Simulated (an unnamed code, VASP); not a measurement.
## Cross-check of MgS between VASP and the unnamed code

Wanted: the spread between two codes on one cell, functional and k mesh. The cell is generated by rule, not measured, and may not be a known phase. Of the first pair: The structure shown is the end of the unnamed-code relaxation below.

Main program and level: unnamed code; plane waves, with VASP 6.6.1 beside it; r2SCAN.

## 1. Set-up

It takes space group F-43m (No. 216, cubic). Conventional cell: a = 5.660 Å, b = 5.660 Å, c = 5.660 Å, α = 90.00°, β = 90.00°, γ = 90.00°. Nearest to Mg lie 4 S at 2.45 Å. S has 4 Mg at 2.45 Å nearest. Farther neighbours and most contacts between anions are not listed.

## 2. The unnamed code: relaxation, r2SCAN

The unnamed code runs on its default PAW (the set named soft_2) files.

This run makes the geometry at which the two programs are then compared.

File input.yaml:

```yaml
crystal:
  lattice:
    - [4.002, 0.0, 0.0]
    - [-2.001, 3.4658336659, 0.0]
    - [0.0, 0.0, 9.9215717599]
  atoms:
    - { symbol: Mg, position: [0.0, 0.0, 0.0] }
    - { symbol: S, position: [0.0, 0.0, 0.25] }
    - { symbol: Mg, position: [0.3333333333, 0.6666666667, 0.3333333333] }
    - { symbol: S, position: [0.3333333333, 0.6666666667, 0.5833333333] }
    - { symbol: Mg, position: [0.6666666667, 0.3333333333, 0.6666666667] }
    - { symbol: S, position: [0.6666666667, 0.3333333333, 0.9166666667] }
kpoints:
  mp_grid: { grid: [8, 8, 4] }
scf:
  occupations: { method: fixed }
  max_iter: 120
hamiltonian:
  xc: r2scan
output: {}
relax:
  f_tol: 0.01
  max_steps: 40
  cell: { fix: [a, b, angles] }
```

Launch:

```sh
> dft run input.yaml --threads 4 --pin off --max-ram 10240MiB --backend cpu --events-out ev --progress --plain --runs-dir out
```

Numbers of over 12 decimals in the logs are rounded to 6 here.

What it wrote:

```text
Engine: dft, x86_64-unknown-linux-gnu
Pseudopotentials: kind: paw
Pseudopotential: Mg, paw, valence charge 10, recommended cutoff 500 eV (meta_gga), Mg.paw
Pseudopotential: S, paw, valence charge 6, recommended cutoff 500 eV (meta_gga), S.paw
Functional definition: r2SCAN
  parameter k0 = 0.174
  parameter k1 = 0.065
  parameter a1 = 4.9479
  exchange = r2scan_x(k0 = k0, k1 = k1, a1 = a1)
  correlation = r2scan_c
Crystal: 6 atoms, lattice volume = 137.615 Å³
Basis set: ecut = 500 eV, 3511 PW (Γ), exchange–correlation on 120×120×300 points (64 copies of the dense FFT grid, shifted against one another)
Bands: 30, of which v1, the nominal top of the filled ones, is band 24 counted from 1 (23 counted from 0)
Symmetry: 18 space group operations
Space group: R3m (ITA 160), of the structure as read, at distance tolerance 5.2e-5 Å
k-points: 35 of 256 (time reversal used)
Non-local potential: Mg, projectors of the file, l = 0: 3, l = 1: 2, l = 2: 1
Non-local potential: S, projectors of the file, l = 0: 2, l = 1: 2, l = 2: 2
PAW form: soft (Blöchl's): semilocal exchange-correlation on the pseudo side does not see the compensation charge
PAW frozen core: Mg, regenerated for the run's functional (the file was generated under x = pbe(κ = 0.804, μ = 0.219515), c = pbe(β = 0.066725))
PAW frozen core: S, regenerated for the run's functional (the file was generated under x = pbe(κ = 0.804, μ = 0.219515), c = pbe(β = 0.066725))
PAW one-centre angular grid: Mg, 302 points (default); XC on 224 Gauss nodes
PAW one-centre angular grid: S, 302 points (default); XC on 160 Gauss nodes
Initial density: superposition of atomic densities (neutral atoms: chi_scale 0, normalization atom), corrected by the library's trained network
Initial wavefunctions: pseudopotential atomic-orbital guess
Functional: x = r2scan, c = r2scan; τ floored in thin density (d = 2e-4 eV/Å³)
SCF iter   1: F=—  HF=-8506.454123 eV  |F-HF|=—  |Δ(HF+E_count)|=         —  Δρ=6.03e-3  dr2=1.93e-2  dr2_τ=1.99e-2  ethr=1.77e-3  ⟨swp⟩=4.8  Hψ=3911  notcnv=0  defer=114
preconditioner: auto → Resta (q_TF=auto, 2.289 Å⁻¹)  ε∞=3.2  [insulator: Δε(μ)=4.039 eV  Ē_g=10.501 eV  n_scr=36 (ndim 8)  ℏωp=15.5 eV  f_vac=0.020  ε∞_Penn≈3.2]
SCF iter   2: F=—  HF=-8506.531945 eV  |F-HF|=—  |Δ(HF+E_count)|=   7.78e-2  Δρ=2.82e-3  dr2=6.66e-3  dr2_τ=1.72e-4  ethr=4.02e-5  ⟨swp⟩=3.0  Hψ=2333  notcnv=0  defer=136
SCF iter   3: F=—  HF=-8506.532388 eV  |F-HF|=—  |Δ(HF+E_count)|=   4.44e-4  Δρ=7.61e-4  dr2=7.85e-4  dr2_τ=1.75e-5  ethr=1.39e-5  ⟨swp⟩=3.0  Hψ=1612  notcnv=0  defer=101
automatic band count: iteration 3 solves 29 bands in place of 30: the levels show a gap, and the empty bands left out lie too high to hold charge; the band table lists the bands solved (type scf.n_extra_bands for more)
SCF iter   4: F=—  HF=-8506.532424 eV  |F-HF|=—  |Δ(HF+E_count)|=   3.55e-5  Δρ=1.04e-4  dr2=2.24e-5  dr2_τ=4.42e-7  ethr=1.64e-6  ⟨swp⟩=2.7  Hψ=1329  notcnv=0  defer=101
SCF iter   5: F=—  HF=-8506.532460 eV  |F-HF|=—  |Δ(HF+E_count)|=   3.64e-5  Δρ=2.41e-5  dr2=7.44e-7  dr2_τ=4.15e-8  ethr=4.67e-8  ⟨swp⟩=2.6  Hψ=1630  notcnv=0  defer=48
SCF iter   6: F=-8506.532461 eV  HF=-8506.532461 eV  |F-HF|=2.29e-8  |Δ(HF+E_count)|=   3.43e-7  Δρ=4.29e-6  dr2=2.53e-8  dr2_τ=1.29e-9  ethr=2.08e-10  ⟨swp⟩=4.7  Hψ=3478  notcnv=0
SCF 1 converged in 6 iterations: F = -8506.532461 eV  dr2 = 2.53e-8
  greatest PAW one-centre occupation: 1.000 electrons in one spin orbital (limit 2), on the Mg atom at site 4 (counted from 0), in its partial waves of l = 0
relax step   1: F+E_penalty+E_count = -8506.53246059 eV  Δ(F+E_penalty+E_count) = +0.000e0 eV  max|allowed force component| = 7.647e-2 eV/Å  Δτ_max = 0.0000 Å  P = -0.622 GPa  Ω = 137.615 Å³  fix = [a, b, alpha, beta, gamma]  reactions: a -0.203, b -0.203 GPa  (6 SCF iters, dr2 threshold 1.00e-7 eV, accepted)
[...]
relax step   2: F+E_penalty+E_count = -8506.53926279 eV  Δ(F+E_penalty+E_count) = -6.802e-3 eV  max|allowed force component| = 3.887e-2 eV/Å  Δτ_max = 0.0016 Å  P = -0.111 GPa  Ω = 136.394 Å³  energy of the carried Pulay correction = +1.794e-4 eV  fix = [a, b, alpha, beta, gamma]  reactions: a +0.040, b +0.040 GPa  (5 SCF iters, dr2 threshold 6.00e-7 eV, accepted)
[...]
relax step   3: F+E_penalty+E_count = -8506.53996630 eV  Δ(F+E_penalty+E_count) = -7.035e-4 eV  max|allowed force component| = 4.992e-3 eV/Å  Δτ_max = 0.0014 Å  P = +0.053 GPa  Ω = 136.017 Å³  energy of the carried Pulay correction = +2.355e-4 eV  fix = [a, b, alpha, beta, gamma]  reactions: a +0.071, b +0.071 GPa  (4 SCF iters, dr2 threshold 4.24e-7 eV, accepted)
[...]
relax step   4: F+E_penalty+E_count = -8506.53972372 eV  Δ(F+E_penalty+E_count) = +2.426e-4 eV  max|allowed force component| = 4.935e-3 eV/Å  Δτ_max = 0.0000 Å  P = +0.053 GPa  Ω = 136.017 Å³  fix = [a, b, alpha, beta, gamma]  reactions: a +0.071, b +0.071 GPa  stress off target by 1.58e-2 GPa on what of the cell is left free  SCF on the basis re-selected at this cell (its energy is not comparable with the rows above)  (4 SCF iters)
basis re-selected at this cell: Δ(F+E_penalty+E_count) = +2.426e-4 eV, ΔP = -0.000 GPa vs the last step (what re-selecting the basis moved, of the pressure what is left beyond the Pulay correction that the steps carried, after the strain that the cell walked since its last selection, with what the two solves' SCF thresholds leave and, on support functions, any second-order correction that the steps lacked; it is no measure of the basis error at this ecutwfc). The dense FFT grid was sized anew with the basis: this SCF ran on 30×30×72 points, the steps before it on 30×30×75, so part of this shift can come from that change (see relax.cell in the input reference). [rest of the remark cut]
SCF converged after 4 iterations
Free energy (F): -8506.539724 eV
Harris-Foulkes:  -8506.539724 eV  (|F-HF|=1.64e-10)
Internal energy: -8506.539724 eV  (E = F + TS)
E sigma→0 (E₀):  -8506.539724 eV
Fermi energy:    2.843669 eV
--- Per-component energies (eV) ---
  E_band       = -1162.353516
  E_kinetic    = 550.421755
  E_local      = -5653.671555  (includes V_loc(G=0)·N_el)
  E_nonlocal   = 371.159191
  E_hartree    = 2049.927469
  E_xc         = -359.902937
  E_vxc        = -406.130428  (∫ρ·V_xc dr)
  E_paw        = -2717.466279  (= ΣΔE_a)
  E_vpaw       = -145.323610  (= ΣTr[D̂ρ^β])
  E_aug_tail   = -0.000001  (compensation charges beyond the density's cutoff)
  E_vtau       = 21.336200  (kinetic-family band-sum trace: ∫τ·v_τ [+ j·A + Jᵃ·Aᵃ] dr)
  E_ewald      = -2746.599443
  E_core_change = -0.407925  (= ΣΔE_core)
  E_smearing   = -0.000000  (= −TS)
  E_closure    = 0.000000  (closes the sum)
  Σ components = -8506.539724   (vs F -8506.539724, Δ=0.00e0)
--- Forces (eV/Å), atoms counted from 1 ---
  atom   1  Mg     0.00000000     0.00000000     0.00489232
  atom   2  S      0.00000000    -0.00000000    -0.00497692
  atom   3  Mg     0.00000000     0.00000000     0.00489232
  atom   4  S      0.00000000    -0.00000000    -0.00497692
  atom   5  Mg     0.00000000     0.00000000     0.00489232
  atom   6  S     -0.00000000    -0.00000000    -0.00497692
  max |Σ_I F_I| component: 2.54e-4 eV/Å
--- Stress (GPa, compression-positive) ---
        0.071100       0.000000       0.000000
        0.000000       0.071100       0.000000
        0.000000       0.000000       0.015821
  P = ⅓ Tr σ = 0.0527 GPa (0.527 kbar)
--- Relaxed structure (3 steps of the walk, 3 accepted, 1 SCFs on fresh bases) ---
  F+E_penalty+E_count = -8506.53972372 eV   max|allowed force component| = 4.935e-3 eV/Å   (the final SCF, on the basis selected at the relaxed cell)
  cell:  # Å, volume = 136.0166 Å³
    - [4.002000, 0, 0]
    - [-2.001000, 3.465834, 0]
    - [0, 0, 9.806346]
  atoms:
    - { symbol: Mg, position: [0, 0, -2.17072104170865e-5] }
    - { symbol: S, position: [0, 0, 0.250022] }
    - { symbol: Mg, position: [0.333333, 0.666667, 0.333312] }
    - { symbol: S, position: [0.333333, 0.666667, 0.583355] }
    - { symbol: Mg, position: [0.666667, 0.333333, 0.666645] }
    - { symbol: S, position: [0.666667, 0.333333, 0.916688] }
```

The job ended after 12 s (4 threads of Intel Xeon Platinum 8488C (Sapphire Rapids), shared host; peak memory 0.82 GiB).

## 3. VASP: single point, r2SCAN, cell relaxed in part, pair 1

The same cell, functional and mesh now go to VASP, with its own data sets.

Lines of VASP's logs that name or quote its potential files are left out.

File INCAR:

```
  ALGO = Normal
  EDIFF = 1E-6
  ENCUT = 520
  ISIF = 2
  ISMEAR = 0
  LASPH = T
  LCHARG = F
  LMIXTAU = T
  LREAL = F
  LWAVE = F
  METAGGA = R2SCAN
  NBANDS = 21
  NELM = 80
  PREC = Accurate
  SIGMA = 0.01
```

File POSCAR:

```
MgS
1.0
    4.0020000000      0.0000000000      0.0000000000
   -2.0010000000      3.4658336659      0.0000000000
    0.0000000000      0.0000000000      9.8063458296
Mg S
3 3
Direct
    0.0000000000      0.0000000000     -0.0000217072
    0.3333333333      0.6666666667      0.3333116261
    0.6666666667      0.3333333333      0.6666449595
    0.0000000000      0.0000000000      0.2500217072
    0.3333333333      0.6666666667      0.5833550405
    0.6666666667      0.3333333333      0.9166883739
```

File KPOINTS:

```
k-points
0
Gamma
  8 8 4
```

The projector-augmented-wave data sets are Mg and S (PBE family, release 64).

Launch:

```sh
> mpirun -np 1 vasp_std > vasp.out
```

What it wrote:

```text
[banner, memory and clock lines left out]
POSCAR found type information on POSCAR MgS
 POSCAR found :  2 types and       6 ions
|                                                                             |
|                                                                             |
|     You enforced a specific xc type in the INCAR file but a different       |
|     [... a line on the potential file left out ...]
|     I HOPE YOU KNOW WHAT YOU ARE DOING!                                     |
|                                                                             |

 LDA part: xc-table for (None), standard interpolation
 POSCAR, INCAR and KPOINTS ok, starting setup
 FFT: planning ... GRIDC
 FFT: planning ... GRID_SOFT
 FFT: planning ... GRID
 WAVECAR not read
 entering main loop
N       E                     dE             d eps       ncg     rms          rms(c)
DAV:   1     0.817551420843E+02    0.81755E+02   -0.96082E+03  1470   0.949E+02
DAV:   2    -0.410375043896E+02   -0.12279E+03   -0.11694E+03  1916   0.163E+02
DAV:   3    -0.515475593964E+02   -0.10510E+02   -0.10476E+02  1823   0.517E+01
DAV:   4    -0.516956936850E+02   -0.14813E+00   -0.14806E+00  2033   0.747E+00
DAV:   5    -0.516979398545E+02   -0.22462E-02   -0.22460E-02  1971   0.900E-01    0.733E+00
DAV:   6    -0.485889185032E+02    0.31090E+01   -0.44169E+00  1510   0.962E+00    0.757E+00
DAV:   7    -0.469907261375E+02    0.15982E+01   -0.31257E-01  1685   0.456E+00    0.531E+00
DAV:   8    -0.481606761581E+02   -0.11700E+01   -0.77938E-01  1485   0.609E+00    0.107E+00
DAV:   9    -0.461124085330E+02    0.20483E+01   -0.33245E-01  1485   0.417E+00    0.277E-01
DAV:  10    -0.467554354501E+02   -0.64303E+00   -0.89592E-02  1515   0.297E+00    0.108E-01
DAV:  11    -0.463454096126E+02    0.41003E+00   -0.36888E-02  1640   0.143E+00    0.137E-01
DAV:  12    -0.463503681722E+02   -0.49586E-02   -0.30441E-03  1728   0.432E-01    0.161E-01
DAV:  13    -0.463491878003E+02    0.11804E-02   -0.27358E-03  1644   0.534E-01    0.985E-02
DAV:  14    -0.463512985572E+02   -0.21108E-02   -0.94706E-04  1721   0.260E-01    0.127E-01
[...]
DAV:  18    -0.463516497886E+02    0.52944E-05   -0.34259E-06  1834   0.180E-02    0.748E-03
DAV:  19    -0.463517098557E+02   -0.60067E-04   -0.74799E-06  1645   0.265E-02    0.967E-03
DAV:  20    -0.463517248448E+02   -0.14989E-04   -0.74796E-06  1645   0.223E-02    0.325E-03
DAV:  21    -0.463517197686E+02    0.50762E-05   -0.87489E-07  1390   0.905E-03    0.913E-04
DAV:  22    -0.463517228327E+02   -0.30641E-05   -0.14756E-07  1100   0.301E-03    0.417E-04
DAV:  23    -0.463517198797E+02    0.29529E-05   -0.23748E-08  1005   0.125E-03    0.157E-04
DAV:  24    -0.463517214332E+02   -0.15535E-05   -0.11848E-08   975   0.111E-03    0.245E-04
DAV:  25    -0.463517204468E+02    0.98639E-06   -0.21274E-09   975   0.310E-04
   1 F= -.46351720E+02 E0= -.46351720E+02  d E =-.530721E-45
```

Hardware: 1 MPI rank of an x86-64 processor (model not recorded), shared host.

(Part 1 of 2 ends here.)

[Lines on the potential files, build, host, timing and source positions are cut from VASP's logs without a mark.]

[Logs are printed without paths, hosts, clocks, repeated set-up lines and the standing remarks that a program may print on its own settings, such as how far it seeks lower states.]

[Hosts, paths, dates, database ids (printed as entryN), source tags and the programs' standing remarks are cut or masked in the printed files.]

[VASP runs that did not converge can be left out without a line of their own.]
